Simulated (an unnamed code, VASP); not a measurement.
# Hf in two plane-wave programs, part 2 of 2

Aim: how closely do two programs agree when they are given the same cell, functional and k mesh? The cell is taken from a series of runs on this material, whose earlier steps may have relaxed, scaled, displaced or heated it; both programs get it as it stands.

VASP 6.6.1 and the unnamed code.

So far. Step 2 (unnamed code: single point, PBE, pair 1): The run ends at a pressure of 2.19 GPa, with forces up to 0.91 eV/Å. Step 3 (VASP: single point, PBE, pair 1): The run ends at a pressure of 1.79 GPa, with forces up to 0.90 eV/Å.

### 6. VASP: single point, PBE, pair 2

Level of this step: PBE; plane waves and PAW (Hf_pv) (VASP).

With cell and atoms fixed, the geometry can't cause a difference; cores, projectors, grids and the points listed under the comparison can.

INCAR reads:

```
SYSTEM = Hf
PREC = Accurate
ENCUT = 500
EDIFF = 1E-06
NELM = 120
ISMEAR = 1
SIGMA = 0.2
LREAL = .FALSE.
ALGO = Normal
GGA = PE
NBANDS = 26
LASPH = .TRUE.
LORBIT = 11
LWAVE = .FALSE.
LCHARG = .FALSE.
ISIF = 2
GGA_COMPAT = .FALSE.
KPAR = 2
```

POSCAR reads:

```
Hf
1.0
   -1.7720031760      1.7720031760      1.7720031760
    0.0000000000     -3.5440063520      3.5440063520
    5.3160095280      1.7720031760      1.7720031760
Hf
4
Direct
    0.1281091924      0.0000000000      0.9726280607
    0.6218908076      0.5000000000      0.2773719393
    0.3718908076      0.0000000000      0.5273719393
    0.3781091924      0.5000000000      0.7226280607
```

KPOINTS reads:

```
Automatic mesh
0
Gamma
14 8 8
0 0 0
```

Potentials, in the order of the species: Hf_pv (PBE family, release 64).

Command:

```
> mpirun -np 2 vasp_std
```

Numbers of over 12 decimals in the logs are rounded to 6 here.

What it wrote:

```text
[... set-up lines as in an earlier step ...]
 entering main loop
       N       E                     dE             d eps       ncg     rms          rms(c)
DAV:   1     0.147410201900E+03    0.14741E+03   -0.21797E+04 15152   0.142E+03
DAV:   2    -0.316021255468E+02   -0.17901E+03   -0.17555E+03 17860   0.339E+02
DAV:   3    -0.400916948968E+02   -0.84896E+01   -0.82264E+01 20456   0.447E+01
DAV:   4    -0.402920646030E+02   -0.20037E+00   -0.19770E+00 18788   0.687E+00
[...]
DAV:  13    -0.386383021847E+02    0.11555E-04   -0.54248E-05 19034   0.476E-02    0.716E-02
DAV:  14    -0.386383029331E+02   -0.74848E-06   -0.14189E-05 19088   0.251E-02    0.188E-02
DAV:  15    -0.386383025165E+02    0.41665E-06   -0.13194E-06  8852   0.752E-03
   1 F= -.38638303E+02 E0= -.38636602E+02  d E =-.510206E-02
```

Parts of OUTCAR (step 6):

```text
  Total        5.5058380      0.3557283      0.3557283     -0.4754693     -1.8341881     -0.4754694
  in kB       99.0878809      6.4019971      6.4019971     -8.5569622    -33.0096553     -8.5569644
  external PRESSURE =      37.2972917 kB  Pullay stress =       0.0000000 kB

 POSITION                                       TOTAL-FORCE (eV/Angst)
 -----------------------------------------------------------------------------------
      4.94349      1.95051      1.95051         1.519895     -0.303523     -0.303523
      0.37252     -0.17851      3.36550        -1.519895      0.303523      0.303523
      2.14452      1.59350      1.59350        -1.255779     -0.435445     -0.435445
      3.17149      0.17851      3.72251         1.255779      0.435445      0.435445
 -----------------------------------------------------------------------------------
    total drift:                                0.000000      0.000000     -0.000000

  FREE ENERGIE OF THE ION-ELECTRON SYSTEM (eV)
  ---------------------------------------------------
  free  energy   TOTEN  =       -38.6383025165 eV

  energy  without entropy=      -38.6332004538  energy(sigma->0) =      -38.63660183

[... 2 parts as in an earlier step ...]

[... 1 further part left out ...]
[key lines of the parts left out:]
E-fermi :   4.6848
```

The run ends at a pressure of 3.73 GPa, with forces up to 1.6 eV/Å.

### 7. The unnamed code: single point, PBE, pair 2

The same cell, functional, mesh and smearing now go to the unnamed code, which takes its cutoff from its data sets.

The cell is taken from a series of runs on this material, whose earlier steps may have relaxed, scaled, displaced or heated it; both programs get it as it stands.

input.yaml reads:

```yaml
crystal:
  lattice:
    - [-1.772003176, 1.772003176, 1.772003176]
    - [0.0, -3.544006352, 3.544006352]
    - [5.316009528, 1.772003176, 1.772003176]
  atoms:
    - { symbol: Hf, position: [0.1281091924, 0.0, -0.0273719393] }
    - { symbol: Hf, position: [0.6218908076, 0.5, 0.2773719393] }
    - { symbol: Hf, position: [0.3718908076, 0.0, 0.5273719393] }
    - { symbol: Hf, position: [0.3781091924, 0.5, 0.7226280607] }
kpoints:
  mp_grid: { grid: [14, 8, 8] }
hamiltonian:
  xc: pbe
  pseudopotentials: { kind: paw, paw: { folder: soft_1 } }
scf:
  occupations: { method: methfessel_paxton, width: 0.2 }
output:
  forces: true
  stress: true
  eigenvalues: true
```

Command:

```
> dft run input.yaml --threads 4 --pin off --max-ram 16384MiB --backend cpu --events-out ev --progress --plain --runs-dir out
```

What it wrote:

```text
[...]
Crystal: 4 atoms, lattice volume = 89.025 Å³
Basis set: ecut = 420 eV, 1739 PW (Γ), exchange–correlation on 48×72×80 points (8 copies of the dense FFT grid, shifted against one another)
Bands: 63, of which v1, the nominal top of the filled ones, is band 52 counted from 1 (51 counted from 0)
Symmetry: 4 space group operations
[...]
k-points: 290 of 896
[...]
k-point 0: bands = [... 48 lower, 16.9898, 17.1639, 17.3364, 17.9095, 18.4138, 18.5257, 19.0448, 20.0085, ... 7 higher]
  k-point 1: bands = [... 48 lower, 17.0276, 17.2523, 17.3995, 17.9545, 18.3004, 18.4720, 18.9176, 20.1074, ... 7 higher]
  k-point 2: bands = [... 48 lower, 17.1610, 17.4770, 17.5112, 17.8808, 17.9838, 18.5433, 18.6026, 19.8785, ... 7 higher]
  k-point 289: bands = [... 48 lower, 16.4727, 16.4727, 17.4686, 17.4686, 18.1751, 18.1751, 19.3971, 19.3971, ... 7 higher]
[key lines of the parts left out:]
SCF converged after 11 iterations
Free energy (F): -62887.755402 eV
Fermi energy:    17.993013 eV
P = ⅓ Tr σ = 4.1673 GPa (41.673 kbar)
```

Elapsed: 23 s, on 4 threads of Arm Neoverse V2, shared host; peak memory 1.2 GiB.

The run ends at a pressure of 4.17 GPa, with forces up to 1.6 eV/Å.

### 8. Comparison

What differs besides the data sets and the points named for the pairs above, as far as they apply: the data sets hold 104 valence electrons in the unnamed code (on its PAW soft_1 files) and 40 in VASP. Total energies have different zeros and are not compared.

The two programs side by side:

```
      quantity  unnamed  VASP  difference
pressure (GPa)    4.17  3.73       +0.44
```

Forces (eV/Å; atoms numbered as in POSCAR):

```
atom         unnamed x, y, z            VASP x, y, z
 Hf1   1.555, -0.294, -0.294   1.520, -0.304, -0.304
 Hf2    -1.555, 0.294, 0.294    -1.520, 0.304, 0.304
 Hf3  -1.295, -0.445, -0.445  -1.256, -0.435, -0.435
 Hf4     1.295, 0.445, 0.445     1.256, 0.435, 0.435
```

The forces differ by 23 meV/Å r.m.s., which is 2.7 % of the r.m.s. force of 0.861 eV/Å (both taken over all components).

### 9. Results

| Property | Result |
| --- | --- |
| r.m.s. force difference (single point, PBE, pair 1) | 3.5 % of the r.m.s. force |
| r.m.s. force difference (single point, PBE, pair 2) | 2.7 % of the r.m.s. force |

In words: The r.m.s. force difference is 3.5 % of the r.m.s. force (single point, PBE, pair 1), beyond the 3 % picked in this series as the mark of a large difference. The data sets hold unlike numbers of valence electrons (104 in the unnamed code and 40 in VASP), so part of the differences may come from the potentials. For single point, PBE, pair 1, no further run moves any of the tabulated differences by more than a quarter of its size. Such differences can come from data sets, numerical settings and the points named under the comparisons, not from the functional's error against experiment.

[Lines on the potential files, build, host, timing and source positions are cut from VASP's logs without a mark.]

[Logs are printed without paths, hosts, clocks, repeated set-up lines and the standing remarks that a program may print on its own settings, such as how far it seeks lower states.]

[Hosts, paths, dates, database ids (printed as entryN), source tags and the programs' standing remarks are cut or masked in the printed files.]

[VASP runs that did not converge can be left out without a line of their own.]
